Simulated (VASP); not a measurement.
Method: PBEsol GGA, VASP's PBE PAW potentials (set 64) (plane waves; VASP 6.6.1).

VASP input:

### POSCAR
```
CdS(110) slab
1
    5.8356369375     0.0000000000     0.0000000000
    0.0000000000     4.1264179833    -0.0000000000
   -0.0000000000    -0.0000000000    27.4195563380
Cd S
6 6
Direct
  0.0000000000   0.0000000000   0.6881150000
  0.5000000000   0.5000000000   0.6128690000
  0.0000000000   0.0000000000   0.5376230000
  0.5000000000   0.5000000000   0.4623770000
  0.0000000000   0.0000000000   0.3871310000
  0.5000000000   0.5000000000   0.3118850000
  0.2500000000   0.0000000000   0.6128690000
  0.7500000000   0.5000000000   0.6881150000
  0.2500000000   0.0000000000   0.4623770000
  0.7500000000   0.5000000000   0.5376230000
  0.2500000000   0.0000000000   0.3118850000
  0.7500000000   0.5000000000   0.3871310000
```

**KPOINTS**
```
K-points
0
gamma
 4 5 1
0 0 0
```

INCAR:
```
SYSTEM = CdS(110) slab
PREC = Normal
ENCUT = 400
EDIFF = 1E-5
NELM = 100
ALGO = Normal
LREAL = .FALSE.
LASPH = .TRUE.
ISMEAR = 0
SIGMA = 0.05
GGA = PS
LMAXMIX = 4
LWAVE = .TRUE.
LCHARG = .FALSE.
NELMIN = 4
LDIPOL = .TRUE.
IDIPOL = 3
DIPOL = 0.5 0.5 0.5
IBRION = 2
ISIF = 2
NSW = 50
EDIFFG = -0.03
```

POTCAR, in this order: Cd S (PBE.64 set). Program: vasp_std.

Output

File OSZICAR:
```
...
       N       E                     dE             d eps       ncg     rms          rms(c)
DAV:   1    -0.387026431045E+02    0.65515E+00   -0.82663E+02  1152   0.114E+02    0.676E+00
DAV:   2    -0.395460597031E+02   -0.84342E+00   -0.92220E+00  1312   0.167E+01    0.320E+00
DAV:   3    -0.395319330953E+02    0.14127E-01   -0.13121E-01  1344   0.218E+00    0.206E+00
DAV:   4    -0.395249842912E+02    0.69488E-02   -0.18936E-02  1320   0.527E-01    0.135E+00
DAV:   5    -0.395232792597E+02    0.17050E-02   -0.14031E-02  1368   0.530E-01    0.250E-01
DAV:   6    -0.395237413790E+02   -0.46212E-03   -0.25442E-03  1336   0.216E-01    0.163E-01
DAV:   7    -0.395237916401E+02   -0.50261E-04   -0.10852E-04  1120   0.418E-02    0.127E-01
DAV:   8    -0.395239352532E+02   -0.14361E-03   -0.11427E-04  1152   0.438E-02    0.643E-02
DAV:   9    -0.395240530627E+02   -0.11781E-03   -0.54387E-05  1104   0.256E-02    0.222E-02
DAV:  10    -0.395241080438E+02   -0.54981E-04   -0.79720E-06   904   0.112E-02    0.132E-02
DAV:  11    -0.395241749674E+02   -0.66924E-04   -0.11936E-05   896   0.116E-02    0.440E-03
DAV:  12    -0.395242563134E+02   -0.81346E-04   -0.14785E-05   912   0.926E-03    0.729E-03
DAV:  13    -0.395242829409E+02   -0.26627E-04   -0.25408E-06   920   0.514E-03    0.432E-03
DAV:  14    -0.395243145857E+02   -0.31645E-04   -0.55232E-06   872   0.534E-03    0.256E-03
DAV:  15    -0.395243218989E+02   -0.73132E-05   -0.11173E-06   880   0.320E-03
   5 F= -.39524322E+02 E0= -.39524322E+02  d E =-.300807E+00
       N       E                     dE             d eps       ncg     rms          rms(c)
DAV:   1    -0.395106295183E+02    0.13685E-01   -0.52698E+01  1152   0.271E+01    0.134E+00
DAV:   2    -0.395518631145E+02   -0.41234E-01   -0.46239E-01  1336   0.290E+00    0.581E-01
DAV:   3    -0.395505099510E+02    0.13532E-02   -0.68778E-03  1368   0.431E-01    0.435E-01
DAV:   4    -0.395497545709E+02    0.75538E-03   -0.23454E-03  1352   0.234E-01    0.201E-01
DAV:   5    -0.395497715735E+02   -0.17003E-04   -0.74516E-04  1360   0.127E-01    0.543E-02
DAV:   6    -0.395497863858E+02   -0.14812E-04   -0.41561E-05  1136   0.360E-02    0.435E-02
DAV:   7    -0.395498049411E+02   -0.18555E-04   -0.17075E-05   872   0.220E-02    0.219E-02
DAV:   8    -0.395498315627E+02   -0.26622E-04   -0.20111E-05   928   0.171E-02    0.620E-03
DAV:   9    -0.395498369845E+02   -0.54218E-05   -0.21781E-06   776   0.749E-03
   6 F= -.39549837E+02 E0= -.39549837E+02  d E =-.255151E-01
       N       E                     dE             d eps       ncg     rms          rms(c)
DAV:   1    -0.395468225050E+02    0.30091E-02   -0.69774E+00  1152   0.986E+00    0.484E-01
DAV:   2    -0.395520587392E+02   -0.52362E-02   -0.59067E-02  1336   0.100E+00    0.208E-01
DAV:   3    -0.395518786000E+02    0.18014E-03   -0.88726E-04  1368   0.146E-01    0.157E-01
DAV:   4    -0.395517786528E+02    0.99947E-04   -0.40146E-04  1344   0.982E-02    0.596E-02
DAV:   5    -0.395517953699E+02   -0.16717E-04   -0.10472E-04  1344   0.518E-02    0.220E-02
DAV:   6    -0.395518007021E+02   -0.53322E-05   -0.38471E-06   792   0.131E-02
   7 F= -.39551801E+02 E0= -.39551801E+02  d E =-.274788E-01
       N       E                     dE             d eps       ncg     rms          rms(c)
DAV:   1    -0.395488345386E+02    0.29608E-02   -0.25530E+01  1152   0.192E+01    0.730E-01
DAV:   2    -0.395653037925E+02   -0.16469E-01   -0.18210E-01  1320   0.182E+00    0.339E-01
DAV:   3    -0.395649402143E+02    0.36358E-03   -0.23202E-03  1336   0.237E-01    0.252E-01
DAV:   4    -0.395647179631E+02    0.22225E-03   -0.10391E-03  1312   0.121E-01    0.101E-01
DAV:   5    -0.395647534559E+02   -0.35493E-04   -0.21788E-04  1328   0.585E-02    0.301E-02
DAV:   6    -0.395647592648E+02   -0.58090E-05   -0.43745E-06   792   0.127E-02
   8 F= -.39564759E+02 E0= -.39564759E+02  d E =-.129586E-01
       N       E                     dE             d eps       ncg     rms          rms(c)
DAV:   1    -0.395327179532E+02    0.32036E-01   -0.62226E+01  1152   0.300E+01    0.116E+00
DAV:   2    -0.395740067766E+02   -0.41289E-01   -0.45428E-01  1312   0.296E+00    0.538E-01
DAV:   3    -0.395731260721E+02    0.88070E-03   -0.57569E-03  1328   0.390E-01    0.395E-01
DAV:   4    -0.395725767062E+02    0.54937E-03   -0.21419E-03  1328   0.170E-01    0.180E-01
DAV:   5    -0.395726428444E+02   -0.66138E-04   -0.58242E-04  1328   0.876E-02    0.443E-02
DAV:   6    -0.395726496169E+02   -0.67725E-05   -0.16187E-05   936   0.181E-02
   9 F= -.39572650E+02 E0= -.39572650E+02  d E =-.208489E-01
       N       E                     dE             d eps       ncg     rms          rms(c)
DAV:   1    -0.395591214890E+02    0.13521E-01   -0.29424E+01  1152   0.210E+01    0.106E+00
DAV:   2    -0.395840768278E+02   -0.24955E-01   -0.28068E-01  1320   0.218E+00    0.478E-01
DAV:   3    -0.395832599830E+02    0.81684E-03   -0.37470E-03  1368   0.287E-01    0.361E-01
DAV:   4    -0.395827479797E+02    0.51200E-03   -0.20116E-03  1288   0.151E-01    0.163E-01
DAV:   5    -0.395827751334E+02   -0.27154E-04   -0.44643E-04  1352   0.695E-02    0.442E-02
DAV:   6    -0.395827765103E+02   -0.13768E-05   -0.31721E-05  1032   0.185E-02
  10 F= -.39582777E+02 E0= -.39582777E+02  d E =-.101269E-01
       N       E                     dE             d eps       ncg     rms          rms(c)
DAV:   1    -0.395770157004E+02    0.57594E-02   -0.86719E+00  1152   0.114E+01    0.564E-01
DAV:   2    -0.395843125072E+02   -0.72968E-02   -0.82374E-02  1312   0.116E+00    0.256E-01
DAV:   3    -0.395840801455E+02    0.23236E-03   -0.11073E-03  1368   0.152E-01    0.194E-01
DAV:   4    -0.395839314548E+02    0.14869E-03   -0.67846E-04  1304   0.869E-02    0.811E-02
DAV:   5    -0.395839451178E+02   -0.13663E-04   -0.12965E-04  1152   0.371E-02    0.241E-02
DAV:   6    -0.395839482833E+02   -0.31654E-05   -0.84658E-06   728   0.114E-02
  11 F= -.39583948E+02 E0= -.39583948E+02  d E =-.112987E-01
       N       E                     dE             d eps       ncg     rms          rms(c)
DAV:   1    -0.395678126425E+02    0.16132E-01   -0.19957E+01  1152   0.170E+01    0.102E+00
DAV:   2    -0.395866552121E+02   -0.18843E-01   -0.21204E-01  1288   0.187E+00    0.423E-01
DAV:   3    -0.395860685975E+02    0.58661E-03   -0.30568E-03  1344   0.267E-01    0.322E-01
DAV:   4    -0.395857346596E+02    0.33394E-03   -0.21502E-03  1344   0.227E-01    0.109E-01
DAV:   5    -0.395857819125E+02   -0.47253E-04   -0.55787E-04  1256   0.123E-01    0.438E-02
DAV:   6    -0.395857761582E+02    0.57542E-05   -0.15473E-05   912   0.166E-02
  12 F= -.39585776E+02 E0= -.39585776E+02  d E =-.182787E-02
       N       E                     dE             d eps       ncg     rms          rms(c)
DAV:   1    -0.395843486508E+02    0.14333E-02   -0.25024E+00  1152   0.600E+00    0.333E-01
DAV:   2    -0.395866499489E+02   -0.23013E-02   -0.25933E-02  1296   0.646E-01    0.151E-01
DAV:   3    -0.395865779596E+02    0.71989E-04   -0.38197E-04  1352   0.931E-02    0.114E-01
DAV:   4    -0.395865345552E+02    0.43404E-04   -0.24138E-04  1328   0.779E-02    0.430E-02
DAV:   5    -0.395865415448E+02   -0.69896E-05   -0.65816E-05  1056   0.390E-02
  13 F= -.39586542E+02 E0= -.39586542E+02  d E =-.259326E-02
       N       E                     dE             d eps       ncg     rms          rms(c)
DAV:   1    -0.395850748398E+02    0.14597E-02   -0.32807E+00  1152   0.689E+00    0.377E-01
DAV:   2    -0.395876783638E+02   -0.26035E-02   -0.30155E-02  1328   0.708E-01    0.154E-01
DAV:   3    -0.395875990392E+02    0.79325E-04   -0.52786E-04  1360   0.105E-01    0.115E-01
DAV:   4    -0.395875469410E+02    0.52098E-04   -0.18544E-04  1320   0.756E-02    0.476E-02
DAV:   5    -0.395875490488E+02   -0.21077E-05   -0.59434E-05  1336   0.365E-02
  14 F= -.39587549E+02 E0= -.39587549E+02  d E =-.100750E-02
```

OUTCAR:
```
------------------------ aborting loop because EDIFF is reached ----------------------------------------
  FORCE on cell =-STRESS in cart. coord.  units (eV):
  Direction    XX          YY          ZZ          XY          YZ          ZX
  --------------------------------------------------------------------------------------
  Total       -1.1768233     -1.4744991     -1.0052161      0.0000000      0.0000000      0.0000000
  in kB       -2.8556169     -3.5779412     -2.4392039      0.0000000      0.0000000      0.0000000
  external PRESSURE =      -2.9575874 kB  Pullay stress =       0.0000000 kB
  volume of cell :      660.27
      direct lattice vectors                 reciprocal lattice vectors
     5.835636938  0.000000000  0.000000000     0.171360900  0.000000000  0.000000000
     0.000000000  4.126417983  0.000000000     0.000000000  0.242340937  0.000000000
     0.000000000  0.000000000 27.419556338     0.000000000  0.000000000  0.036470320
 POSITION                                       TOTAL-FORCE (eV/Angst)
 -----------------------------------------------------------------------------------
      5.51327      0.00000     18.38666         0.005981      0.000000      0.002597
      3.00582      2.06321     16.94613        -0.010787      0.000000     -0.015140
      0.08981      0.00000     14.66033        -0.022765      0.000000      0.007602
      3.00763      2.06321     12.75922        -0.022765      0.000000     -0.007602
      0.08800      0.00000     10.47342        -0.010787      0.000000      0.015140
      2.59545      2.06321      9.03289         0.005981      0.000000     -0.002597
      1.54565      0.00000     16.75798         0.007350      0.000000     -0.021194
      4.36219      2.06321     19.04956         0.002595      0.000000     -0.004161
      1.53126      0.00000     12.60535         0.017625      0.000000      0.010885
      4.44908      2.06321     14.81421         0.017625      0.000000     -0.010885
      1.44438      0.00000      8.36999         0.002595      0.000000      0.004161
      4.46347      2.06321     10.66158         0.007350      0.000000      0.021194
 -----------------------------------------------------------------------------------
    total drift:                                0.005473      0.000000     -0.000022
  FREE ENERGIE OF THE ION-ELECTRON SYSTEM (eV)
  ---------------------------------------------------
  free  energy   TOTEN  =       -39.5875490488 eV

  energy  without entropy=      -39.5875490488  energy(sigma->0) =      -39.58754905

 reached required accuracy - stopping structural energy minimisation
```
(Selected blocks of OUTCAR.)

### CONTCAR
```
CdS(110) slab
   1.00000000000000
     5.8356369375000003    0.0000000000000000    0.0000000000000000
     0.0000000000000000    4.1264179832999996    0.0000000000000000
     0.0000000000000000    0.0000000000000000   27.4195563379999996
  Cd              S
     6     6
Direct
     0.9447589013717437    0.0000000000000000    0.6705674552306473
     0.5150795435080023    0.5000000000000000    0.6180309496440385
     0.0153897659218893    0.0000000000000000    0.5346670503539985
     0.5153897659218895    0.5000000000000000    0.4653329496459944
     0.0150795435080022    0.0000000000000000    0.3819690503559614
     0.4447589013717437    0.5000000000000000    0.3294325447693529
     0.2648645527747966    0.0000000000000000    0.6111689449514844
     0.7475096394836747    0.5000000000000000    0.6947436475295485
     0.2623975969398937    0.0000000000000000    0.4597209972024933
     0.7623975969398935    0.5000000000000000    0.5402790027974997
     0.2475096394836747    0.0000000000000000    0.3052563524704516
     0.7648645527747964    0.5000000000000000    0.3888310550485156
```

The cell is a thin slab with vacuum, built from CdS (zinc blende, a metastable form; wurtzite is the usual one): (110) face.
